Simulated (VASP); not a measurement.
# W2SeS3 (P-6m2) in VASP: single point with PBE

Aim: the single point of W2SeS3 with PBE.

Program: VASP 6.6.1. These are calculated values, not measurements. Logs are shortened: lines on timing, memory, paths and dates and some standing lists are left out, and cuts for length are marked.

### Step 1. The cell of the first run

The structure is hexagonal, space group P-6m2 (No. 187). The conventional cell has a = 4.997 Å, b = 4.997 Å, c = 5.322 Å, α = 90.00°, β = 90.00°, γ = 120.00°. Within 3.5 Å of W (site symmetry -6m2) lie 2 W at 2.66 Å and 3 Se at 2.89 Å. Within 3.3 Å of W (site symmetry -6m2) lie 6 S at 2.50 Å and 2 W at 2.66 Å. Within 4.0 Å of Se (site symmetry -6m2) lie 9 W at 2.89 to 3.92 Å and 6 S at 3.04 Å. S (site symmetry mm2) has 4 S at 2.45 to 2.54 Å and 2 W at 2.50 Å and 2 Se at 3.04 Å within 3.2 Å.

### Step 2. Single point, PBE

File POSCAR:

```
W2SeS3
1.0
    4.9970144483      0.0000000000      0.0000000000
   -2.4985072242      4.3275414553      0.0000000000
    0.0000000000      0.0000000000      5.3221613442
W Se S
2 1 3
Direct
    0.6666666667      0.3333333333      0.5000000000
    0.6666666667      0.3333333333      0.0000000000
    0.3333333333      0.6666666667      0.5000000000
    0.1637202090      0.8362797910      0.0000000000
    0.1637202090      0.3274404180      0.0000000000
    0.6725595820      0.8362797910      0.0000000000
```

File INCAR.step1:

```
PREC = Accurate
ENCUT = 400
EDIFF = 1E-6
ISMEAR = 0
SIGMA = 0.1
LREAL = False
LASPH = True
NELM = 120
ALGO = Normal
ISIF = 2
LWAVE = False
LCHARG = True
LMAXMIX = 4
GGA = PE
NBANDS = 35
GGA_COMPAT = False
NEDOS = 2001
LORBIT = 11
```

File KPOINTS.step1:

```
Automatic mesh
0
Gamma
  12 12 8
```

File INCAR.step2:

```
PREC = Accurate
ENCUT = 400
EDIFF = 1E-6
ISMEAR = -5
SIGMA = 0.1
LREAL = False
LASPH = True
NELM = 120
ALGO = Normal
ISIF = 2
LWAVE = False
LCHARG = False
LMAXMIX = 4
GGA = PE
LORBIT = 10
NBANDS = 35
NEDOS = 1001
ICHARG = 11
GGA_COMPAT = False
```

File KPOINTS.step2:

```
Automatic mesh
0
Gamma
  18 18 12
```

Potentials or basis: VASP PAW PBE potentials, release 64 (W_sv, Se, S).

Started as:

```
cat potpaw_PBE.64/W_sv/POTCAR potpaw_PBE.64/Se/POTCAR potpaw_PBE.64/S/POTCAR > POTCAR
cp INCAR.step1 INCAR
cp KPOINTS.step1 KPOINTS
mpirun -np 1 vasp_std > vasp.out
cp INCAR.step2 INCAR
cp KPOINTS.step2 KPOINTS
mpirun -np 1 vasp_std > vasp.out
```

OUTCAR:

```text
PREC = Accurate
   ENCUT = 400
   EDIFF = 1E-6
   ISMEAR = -5
   LREAL = False
   LASPH = True
   NELM = 120
   ISIF = 2
   GGA = PE
   LORBIT = 10
   ICHARG = 11

 ion  position               nearest neighbor table
   1  0.667  0.333  0.500-   2 2.66   2 2.66   3 2.89   3 2.89   3 2.89
   2  0.667  0.333  0.000-   5 2.50   6 2.50   4 2.50   4 2.50   5 2.50   6 2.50   1 2.66   1 2.66

   3  0.333  0.667  0.500-   1 2.89   1 2.89   1 2.89
   4  0.164  0.836  0.000-   6 2.45   5 2.45   2 2.50   2 2.50   6 2.54   5 2.54
   5  0.164  0.327  0.000-   6 2.45   4 2.45   2 2.50   2 2.50   6 2.54   4 2.54
   6  0.673  0.836  0.000-   5 2.45   4 2.45   2 2.50   2 2.50   5 2.54   4 2.54

  LATTYP: Found a hexagonal cell.
 ALAT       =     4.9970144483
 C/A-ratio  =     1.0650682321

  Lattice vectors:

 A1 = (   4.9970144483,   0.0000000000,   0.0000000000)
 A2 = (  -2.4985072242,   4.3275414553,   0.0000000000)
 A3 = (   0.0000000000,   0.0000000000,   5.3221613442)

Analysis of symmetry for initial positions (statically):
=====================================================================
 Subroutine PRICEL returns:
 Original cell was already a primitive cell.

 Routine SETGRP: Setting up the symmetry group for a
 hexagonal supercell.

 Subroutine GETGRP returns: Found 12 space group operations
 (whereof 12 operations were pure point group operations)
 out of a pool of 24 trial point group operations.

The static configuration has the point symmetry D_3h.

Analysis of symmetry for dynamics (positions and initial velocities):
=====================================================================
 Subroutine PRICEL returns:
 Original cell was already a primitive cell.

 Routine SETGRP: Setting up the symmetry group for a
 hexagonal supercell.

 Subroutine GETGRP returns: Found 12 space group operations
 (whereof 12 operations were pure point group operations)
 out of a pool of 24 trial point group operations.

The dynamic configuration has the point symmetry D_3h.

 Subroutine INISYM returns: Found 12 space group operations
 (whereof 12 operations are pure point group operations),
 and found     1 'primitive' translations

----------------------------------------------------------------------------------------

                                     Primitive cell

  volume of cell :     115.0906

  direct lattice vectors                    reciprocal lattice vectors
     4.997014448  0.000000000  0.000000000     0.200119493  0.115539043  0.000000000
    -2.498507224  4.327541455  0.000000000     0.000000000  0.231078087  0.000000000
     0.000000000  0.000000000  5.322161344     0.000000000  0.000000000  0.187893590

  length of vectors
     4.997014448  4.997014448  5.322161344     0.231078087  0.231078087  0.187893590

  position of ions in fractional coordinates (direct lattice)
     0.666666667  0.333333333  0.500000000
     0.666666667  0.333333333  0.000000000
     0.333333333  0.666666667  0.500000000
     0.163720209  0.836279791  0.000000000
     0.163720209  0.327440418  0.000000000
     0.672559582  0.836279791  0.000000000

  ion indices of the primitive-cell ions
   primitive index   ion index
                 1           1
                 2           2
                 3           3
                 4           4
                 5           5
                 6           6

----------------------------------------------------------------------------------------

 KPOINTS: Automatic mesh

Automatic generation of k-mesh.
 Grid dimensions read from file:
 generate k-points for:   18   18   12

 Generating k-lattice:

  Cartesian coordinates                     Fractional coordinates (reciprocal lattice)
     0.011117750  0.006418836  0.000000000     0.055555556  0.000000000  0.000000000
     0.000000000  0.012837671  0.000000000     0.000000000  0.055555556  0.000000000
     0.000000000  0.000000000  0.015657799     0.000000000  0.000000000  0.083333333

  Length of vectors
     0.012837671  0.012837671  0.015657799

  Shift w.r.t. Gamma in fractional coordinates (k-lattice)
     0.000000000  0.000000000  0.000000000

 TETIRR: Found   3954 inequivalent tetrahedra from    23328

 Subroutine IBZKPT returns following result:
 ===========================================

 Found    259 irreducible k-points:

 Following reciprocal coordinates:
            Coordinates               Weight
  0.000000  0.000000  0.000000      1.000000
  0.055556 -0.000000  0.000000      6.000000
  0.111111 -0.000000  0.000000      6.000000
  0.166667  0.000000  0.000000      6.000000
  0.222222  0.000000  0.000000      6.000000
  0.277778  0.000000  0.000000      6.000000
[... 16 lines left out ...]
  0.333333  0.111111  0.000000     12.000000
  0.388889  0.111111  0.000000     12.000000
 [... further k-points ...]
   k-points           NKPTS =    259   k-points in BZ     NKDIM =    259   number of bands    NBANDS=     35
   number of dos      NEDOS =   1001   number of ions     NIONS =      6
   total plane-waves  NPLWV =  46656
   dimension x,y,z NGX =    36 NGY =   36 NGZ =   36
   dimension x,y,z NGXF=    72 NGYF=   72 NGZF=   72
   ions per type =               2   1   3
   NGX,Y,Z   is equivalent  to a cutoff of  11.98, 11.98, 11.25 a.u.
   NGXF,Y,Z  is equivalent  to a cutoff of  23.95, 23.95, 22.49 a.u.
 SYSTEM =  unknown system
   PREC   = accura    normal or accurate (medium, high low for compatibility)
   ISTART =      0    job   : 0-new  1-cont  2-samecut
   ICHARG =     11    charge: 1-file 2-atom 10-const
   ISPIN  =      1    spin polarized calculation?
   LNONCOLLINEAR =      F non collinear calculations
   LSORBIT =      F    spin-orbit coupling
   LASPH  =      T    aspherical Exc in radial PAW
   ENCUT  =  400.0 eV  29.40 Ry    5.42 a.u.   8.15  8.15  8.68*2*pi/ulx,y,z
   NELM   =    120;   NELMIN=  2; NELMDL=  0     # of ELM steps
   EDIFF  = 0.1E-05   stopping-criterion for ELM
   LREAL  =      F    real-space projection
   EDIFFG = 0.1E-04   stopping-criterion for IOM
   NSW    =      0    number of steps for IOM
   IBRION =     -1    ionic relax: 0-MD 1-quasi-New 2-CG
   NFREE  =      0    steps in history (QN), initial steepest desc. (CG)
   ISIF   =      2    stress and relaxation
   ISYM   =      2    0-nonsym 1-usesym 2-fastsym
   POTIM  = 0.5000    time-step for ionic-motion
   TEBEG  =    0.0;   TEEND  =   0.0 temperature during run
   PSTRESS=    0.0 pullay stress
   NELECT =      52.0000    total number of electrons
   NUPDOWN=      -1.0000    fix difference up-down
   EMIN   =  10.00;   EMAX   =-10.00  energy-range for DOS
   EFERMI =   0.00;   METHOD = LEGACY
   ISMEAR =    -5;   SIGMA  =   0.10  broadening in eV -4-tet -1-fermi 0-gaus
   EFERMI_NEDOS =   21; number of points for ismear=-14 and -15
   IALGO  =     38    algorithm
   IMIX   =      4    mixing-type and parameters
     AMIX     =   0.40;   BMIX     =  1.00
     AMIX_MAG =   1.60;   BMIX_MAG =  1.00
  volume/ion in A,a.u.               =      19.18       129.44
  Fermi-wavevector in a.u.,A,eV,Ry     =   1.256211  2.373895 21.470898  1.578067
  Thomas-Fermi vector in A             =   2.389930
   LORBIT       =     10    0 simple, 1 ext, 2 COOP (PROOUT), +10 PAW based schemes
   GGA     = PE    functional components
   LHFCALC =     F    Hartree Fock is set to
   AEXX    =    0.0000 exact exchange contribution
   IVDW    =     0    specifies the selected vdW correction
   LEPSILON=     F    determine dielectric tensor
   LRPA    =     F    only Hartree local field effects (RPA)
 non-spin polarized calculation
 Fermi weights with tetrahedron method with Bloechl corrections
  energy-cutoff  :      400.00
  volume of cell :      115.09
 maximum number of plane-waves:      2123
 NGX is ok and might be reduce to    36

 number of electron      51.9999993 magnetization

 Free energy of the ion-electron system (eV)
  ---------------------------------------------------
  ext. energy  EPLUGINS =         0.00000000
  ---------------------------------------------------
  free energy    TOTEN  =       -34.38973328 eV

  energy without entropy =      -34.38973328  energy(sigma->0) =      -34.38973328

 E-fermi :   7.1300     XC(G=0): -10.8168

 val. band max:        7.1602200340   @ k =   0.0000   0.0000   0.4167
 cond. band min:       7.0986807437   @ k =   0.4444   0.0556   0.5000
 fundamental gap:     -0.0615392903
 Fermi energy:         7.1300360662

 k-point     1 :       0.0000    0.0000    0.0000
  band No.  band energies     occupation
      1     -67.6283      2.00000
      2     -67.2936      2.00000
      3     -32.0679      2.00000
      4     -32.0679      2.00000
      5     -31.9239      2.00000
      6     -31.5599      2.00000
[... 27 lines left out ...]
     34      10.3658      0.00000
     35      10.3658      0.00000

 k-point     2 :       0.0556   -0.0000    0.0000
  band No.  band energies     occupation
      1     -67.6283      2.00000
      2     -67.2936      2.00000
      3     -32.0681      2.00000
      4     -32.0680      2.00000
      5     -31.9239      2.00000
      6     -31.5599      2.00000
[... 27 lines left out ...]
     34      10.2027      0.00000
     35      10.3217      0.00000

 k-point     3 :       0.1111   -0.0000    0.0000
  band No.  band energies     occupation
      1     -67.6283      2.00000
      2     -67.2936      2.00000
      3     -32.0685      2.00000
      4     -32.0681      2.00000
      5     -31.9239      2.00000
      6     -31.5600      2.00000
[... 27 lines left out ...]
     34       9.7595      0.00000
     35      10.2020      0.00000

 k-point     4 :       0.1667    0.0000    0.0000
  band No.  band energies     occupation
      1     -67.6283      2.00000
      2     -67.2936      2.00000
      3     -32.0692      2.00000
      4     -32.0683      2.00000
      5     -31.9239      2.00000
      6     -31.5602      2.00000
[... 27 lines left out ...]
     34       9.5758      0.00000
     35      10.0873      0.00000

 k-point     5 :       0.2222    0.0000    0.0000
  band No.  band energies     occupation
      1     -67.6283      2.00000
      2     -67.2936      2.00000
      3     -32.0700      2.00000
      4     -32.0685      2.00000
      5     -31.9238      2.00000
      6     -31.5604      2.00000
[... 638 lines left out ...]
 k-point    22 :       0.2778    0.1111    0.0000
  band No.  band energies     occupation
      1     -67.6283      2.00000
      2     -67.2936      2.00000
      3     -32.0717      2.00000
      4     -32.0693      2.00000
      5     -31.9238      2.00000
      6     -31.5608      2.00000
[... 27 lines left out ...]
     34      10.5138      0.00000
     35      10.7957      0.00000

 k-point    23 :       0.3333    0.1111    0.0000
  band No.  band energies     occupation
      1     -67.6283      2.00000
      2     -67.2936      2.00000
      3     -32.0722      2.00000
      4     -32.0695      2.00000
      5     -31.9238      2.00000
      6     -31.5610      2.00000
[... 27 lines left out ...]
     34      10.5687      0.00000
     35      11.2468      0.00000

 k-point    24 :       0.3889    0.1111    0.0000
  band No.  band energies     occupation
      1     -67.6283      2.00000
      2     -67.2936      2.00000
      3     -32.0726      2.00000
      4     -32.0697      2.00000
      5     -31.9237      2.00000
      6     -31.5611      2.00000
[... 27 lines left out ...]
     34      10.4474      0.00000
     35      11.8077      0.00000

 [... further k-points ...]

------------------------ aborting loop because EDIFF is reached ----------------------------------------

  FORCE on cell =-STRESS in cart. coord.  units (eV):
  Direction    XX          YY          ZZ          XY          YZ          ZX
  --------------------------------------------------------------------------------------
  -------------------------------------------------------------------------------------
  Total       -0.5792116     -0.5792116      0.4624209      0.0000000     -0.0000000      0.0000000
  in kB       -8.0632103     -8.0632103      6.4373658      0.0000000     -0.0000000      0.0000000
  external PRESSURE =      -3.2296849 kB  Pullay stress =       0.0000000 kB

 VOLUME and BASIS-vectors are now :
 -----------------------------------------------------------------------------
  energy-cutoff  :      400.00
  volume of cell :      115.09
      direct lattice vectors                 reciprocal lattice vectors
     4.997014448  0.000000000  0.000000000     0.200119493  0.115539043  0.000000000
    -2.498507224  4.327541455  0.000000000     0.000000000  0.231078087  0.000000000
     0.000000000  0.000000000  5.322161344     0.000000000  0.000000000  0.187893590

 POSITION                                       TOTAL-FORCE (eV/Angst)
 -----------------------------------------------------------------------------------
      2.49851      1.44251      2.66108        -0.000000      0.000000      0.000000
      2.49851      1.44251      0.00000        -0.000000      0.000000      0.000000
     -0.00000      2.88503      2.66108        -0.000000      0.000000      0.000000
     -1.27134      3.61904      0.00000        -0.030016      0.017330     -0.000000
     -0.00000      1.41701      0.00000         0.000000     -0.034660      0.000000
      1.27134      3.61904      0.00000         0.030016      0.017330     -0.000000
 -----------------------------------------------------------------------------------
    total drift:                               -0.008920      0.005150      0.000000

  FREE ENERGIE OF THE ION-ELECTRON SYSTEM (eV)
  ---------------------------------------------------
  free  energy   TOTEN  =       -34.3897332819 eV

  energy  without entropy=      -34.3897332819  energy(sigma->0) =      -34.38973328

 total charge

# of ion       s       p       d       tot
------------------------------------------
    1        2.349   6.082   3.303  11.734
    2        2.352   6.208   3.439  11.999
    3        1.492   2.152   0.048   3.691
    4        1.400   2.214   0.000   3.614
    5        1.400   2.214   0.000   3.614
    6        1.400   2.214   0.000   3.614
--------------------------------------------------
tot         10.392  21.084   6.790  38.267
```

Wall time 15 min (1 thread of Oxide Virtual Turin-like, shared host); peak memory 0.62 GiB.

What came out:

* Valence electrons inside the program's atomic spheres: W 11.73, 12.00; Se 3.69; S 3.61

Caveat: spin-orbit coupling is left out, which moves the levels of the heavy elements.
